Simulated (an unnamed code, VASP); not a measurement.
# Si (generalised stacking fault on (111) of Si (shuffle set)): VASP beside the unnamed code, part 3 of 3

One calculation is typed for both programs; each brings its own data sets. How far apart do they land? The structure shown is the end of the unnamed-code relaxation below.

VASP 6.6.1 and the unnamed code.

So far. Step 6 (VASP: single point, PBE, pair 2): The run ends at a pressure of -0.14 GPa, with forces up to 0.66 eV/Å.

## 8. The unnamed code: relaxation, PBE

Level of this step: the unnamed code beside VASP: Kohn-Sham DFT, plane waves, PBE (unnamed code).

This run makes the geometry at which the two programs are then compared.

The structure compared here is the end of the unnamed-code relaxation.

Input file input.yaml:

```yaml
crystal:
  lattice:
    - [3.86716, 0.0, 0.0]
    - [1.93358, 3.34906, 0.0]
    - [-2.57811, 1.11635, 25.26023]
  atoms:
    - { symbol: Si, position: [0.2424, 0.90306, 0.29087] }
    - { symbol: Si, position: [0.9356, 0.5591, 0.32272] }
    - { symbol: Si, position: [0.01392, 0.52776, 0.41672] }
    - { symbol: Si, position: [0.70664, 0.18402, 0.44796] }
    - { symbol: Si, position: [0.78474, 0.15278, 0.54169] }
    - { symbol: Si, position: [0.47744, 0.80902, 0.57293] }
    - { symbol: Si, position: [0.55558, 0.77778, 0.66668] }
    - { symbol: Si, position: [0.24828, 0.43402, 0.69794] }
    - { symbol: Si, position: [0.3264, 0.40278, 0.79169] }
    - { symbol: Si, position: [0.01912, 0.05902, 0.82295] }
    - { symbol: Si, position: [0.09724, 0.02778, 0.9167] }
    - { symbol: Si, position: [0.78994, 0.68402, 0.94794] }
    - { symbol: Si, position: [0.86806, 0.65278, 0.04167] }
    - { symbol: Si, position: [0.56076, 0.30904, 0.07291] }
    - { symbol: Si, position: [0.63908, 0.2777, 0.16691] }
    - { symbol: Si, position: [0.3323, 0.93374, 0.19876] }
kpoints:
  mp_grid: { grid: [5, 5, 1] }
hamiltonian:
  xc: pbe
scf:
  occupations: { method: fermi_dirac, width: 0.025 }
output:
  forces: true
relax:
  f_tol: 0.05
  max_steps: 120
  constraints:
    - { sites: [0, 1, 2, 3, 4, 5, 6, 7, 8, 9, 10, 11, 12, 13, 14, 15], fix: xy }
```

Run with:

```
$ dft run input.yaml --threads 4 --pin off --max-ram 8192MiB --backend cpu --events-out ev --progress --plain --runs-dir out
```

Numbers of over 12 decimals in the logs are rounded to 6 here.

What it wrote:

```text
[...]
Crystal: 16 atoms, lattice volume = 327.154 Å³
Basis set: ecut = 420 eV, 6459 PW (Γ), exchange–correlation on 54×54×360 points (8 copies of the dense FFT grid, shifted against one another)
Bands: 48, of which v1, the nominal top of the filled ones, is band 32 counted from 1 (31 counted from 0)
Symmetry: 2 space group operations
[...]
k-points: 13 of 25
[...]
- { symbol: Si, position: [0.784539, 0.152862, 0.541444] }
    - { symbol: Si, position: [0.477305, 0.809075, 0.572764] }
    - { symbol: Si, position: [0.555503, 0.777808, 0.666595] }
    - { symbol: Si, position: [0.248251, 0.434033, 0.697901] }
[...]
- { symbol: Si, position: [0.868352, 0.652661, 0.042028] }
    - { symbol: Si, position: [0.561115, 0.308900, 0.073331] }
    - { symbol: Si, position: [0.639386, 0.277579, 0.167272] }
    - { symbol: Si, position: [0.332480, 0.933666, 0.198983] }
[key lines of the parts left out:]
SCF converged after 6 iterations
Free energy (F): -10172.497707 eV
Fermi energy:    6.316975 eV
```

Elapsed: 4.4 s, on 4 threads of Intel Xeon Platinum 8488C (Sapphire Rapids), shared host; peak memory 0.91 GiB.

## 9. VASP: single point, PBE, pair 3

The same cell, functional, mesh and smearing now go to VASP, with its own data sets.

Input file INCAR:

```
SYSTEM = Si
PREC = Accurate
ENCUT = 400
EDIFF = 1E-06
NELM = 120
ISMEAR = -1
SIGMA = 0.025
LREAL = .FALSE.
ALGO = Normal
GGA = PE
NBANDS = 48
LORBIT = 11
LWAVE = .FALSE.
LCHARG = .FALSE.
ISIF = 2
LASPH = .TRUE.
GGA_COMPAT = .FALSE.
EFERMI = MIDGAP
KPAR = 4
```

Input file POSCAR:

```
Si
1.0
    3.8671600000      0.0000000000      0.0000000000
    1.9335800000      3.3490600000      0.0000000000
   -2.5781100000      1.1163500000     25.2602300000
Si
16
Direct
    0.2422100000      0.9031300000      0.2906500000
    0.9353000000      0.5592200000      0.3223600000
    0.0135750000      0.5279000000      0.4163000000
    0.7063400000      0.1841400000      0.4476000000
    0.7845400000      0.1528600000      0.5414400000
    0.4773100000      0.8090800000      0.5727600000
    0.5555050000      0.7778100000      0.6666000000
    0.2482500000      0.4340300000      0.6979000000
    0.3264400000      0.4027700000      0.7917300000
    0.0191850000      0.0589900000      0.8230300000
    0.0973800000      0.0277200000      0.9168700000
    0.7901500000      0.6839400000      0.9481900000
    0.8683500000      0.6526600000      0.0420300000
    0.5611150000      0.3089000000      0.0733300000
    0.6393900000      0.2775800000      0.1672700000
    0.3324800000      0.9336700000      0.1989800000
```

Input file KPOINTS:

```
Automatic mesh
0
Gamma
5 5 1
0 0 0
```

The projector-augmented-wave data sets are Si (PBE family, release 64).

Run with:

```
$ mpirun -np 4 vasp_std
```

What it wrote:

```text
[... set-up lines as in an earlier step ...]
 entering main loop
       N       E                     dE             d eps       ncg     rms          rms(c)
DAV:   1     0.117828540339E+03    0.11783E+03   -0.20556E+04  1248   0.891E+02
DAV:   2    -0.768813671334E+02   -0.19471E+03   -0.18307E+03  1544   0.147E+02
DAV:   3    -0.874951007298E+02   -0.10614E+02   -0.10468E+02  1624   0.319E+01
DAV:   4    -0.877015670440E+02   -0.20647E+00   -0.20568E+00  1584   0.551E+00
[...]
DAV:  12    -0.863319586434E+02   -0.38180E-05   -0.85782E-06  1616   0.102E-02    0.114E-02
DAV:  13    -0.863319645778E+02   -0.59344E-05   -0.12066E-05  1456   0.125E-02    0.298E-03
DAV:  14    -0.863319647985E+02   -0.22066E-06   -0.25158E-07  1000   0.195E-03
   1 F= -.86331965E+02 E0= -.86331898E+02  d E =-.133237E-03
```

Parts of OUTCAR (step 9):

```text
  Total       -0.1549945      0.4873871     -1.2031324     -0.0540043     -0.2123788      2.4774529
  in kB       -0.7590574      2.3868893     -5.8921209     -0.2644760     -1.0400865     12.1328723
  external PRESSURE =      -1.4214297 kB  Pullay stress =       0.0000000 kB

 POSITION                                       TOTAL-FORCE (eV/Angst)
 -----------------------------------------------------------------------------------
      1.93361      3.34910      7.34189         0.660945      0.037290     -0.026510
      3.86717      2.23273      8.14289        -0.155689     -0.041757      0.016564
     -0.00003      2.23271     10.51583         0.154966     -0.011191     -0.000030
      1.93362      1.11637     11.30648        -0.027142     -0.000547     -0.007641
      1.93362      1.11637     13.67690         0.029626     -0.001897      0.011182
      1.93362      3.34906     14.46805        -0.006961      0.000397     -0.008867
      1.93362      3.34909     16.83847         0.005993     -0.000821      0.005236
     -0.00001      2.23269     17.62911        -0.001846      0.000561     -0.007319
      0.00002      2.23275     19.99928         0.001846     -0.000561      0.007319
     -1.93361      1.11635     20.78993        -0.005993      0.000821     -0.005236
     -1.93361      1.11638     23.16035         0.006961     -0.000397      0.008867
      1.93355      3.34907     23.95150        -0.029626      0.001897     -0.011182
      4.51166      2.23272      1.06169         0.027142      0.000547      0.007641
      2.57815      1.11639      1.85233        -0.154966      0.011191      0.000030
      2.57811      1.11636      4.22528         0.155689      0.041757     -0.016564
      2.57809      3.34905      5.02628        -0.660945     -0.037290      0.026510
 -----------------------------------------------------------------------------------
    total drift:                                0.000001      0.000001     -0.000021

  FREE ENERGIE OF THE ION-ELECTRON SYSTEM (eV)
  ---------------------------------------------------
  free  energy   TOTEN  =       -86.3319647985 eV

  energy  without entropy=      -86.3318315616  energy(sigma->0) =      -86.33189818

[... 1 part as in an earlier step ...]

[... 2 further parts left out ...]
[key lines of the parts left out:]
E-fermi :   5.9233
```

The run ends at a pressure of -0.14 GPa, with forces up to 0.66 eV/Å.

## 10. Comparison

Compared:

| quantity | unnamed code | VASP | difference |
| --- | --- | --- | --- |
| gap on the k mesh (eV) | 0.280 | 0.282 | -0.002 |

Forces on 8 of the 16 atoms, those with the largest forces and the largest differences (eV/Å; atoms numbered as in POSCAR):

| atom | unnamed code x, y, z | VASP x, y, z |
| --- | --- | --- |
| Si1 | 0.658, 0.037, -0.027 | 0.661, 0.037, -0.027 |
| Si2 | -0.156, -0.041, 0.018 | -0.156, -0.042, 0.017 |
| Si3 | 0.154, -0.011, 0.000 | 0.155, -0.011, 0.000 |
| Si10 | -0.006, 0.001, -0.008 | -0.006, 0.001, -0.005 |
| Si12 | -0.029, 0.002, -0.011 | -0.030, 0.002, -0.011 |
| Si14 | -0.154, 0.011, 0.000 | -0.155, 0.011, 0.000 |
| Si15 | 0.156, 0.041, -0.018 | 0.156, 0.042, -0.017 |
| Si16 | -0.658, -0.037, 0.027 | -0.661, -0.037, 0.027 |

The forces differ by 0.9 meV/Å r.m.s., which is 0.6 % of the r.m.s. force of 0.143 eV/Å (both taken over all components). A gap on the mesh is an upper bound, since the band edges may lie between its points.

## 11. What came out

```json
{"r.m.s. force difference (single point, PBE, pair 1)": "0.32 meV/Å", "r.m.s. force difference (single point, PBE, pair 2)": "0.88 meV/Å", "r.m.s. force difference (single point, PBE, pair 3)": "0.89 meV/Å"}
```

**Reading.** The r.m.s. force difference is 0.89 meV/Å (single point, PBE, pair 3), within the 12 meV/Å picked in this series as the mark of a large difference. 10 further pairs of this series are not shown here. Such differences can come from data sets, numerical settings and the points named under the comparisons, not from the functional's error against experiment.

[Lines on the potential files, build, host, timing and source positions are cut from VASP's logs without a mark.]

[Logs are printed without paths, hosts, clocks, repeated set-up lines and the standing remarks that a program may print on its own settings, such as how far it seeks lower states.]

[Hosts, paths, dates, database ids (printed as entryN), source tags and the programs' standing remarks are cut or masked in the printed files.]

[VASP runs that did not converge can be left out without a line of their own.]
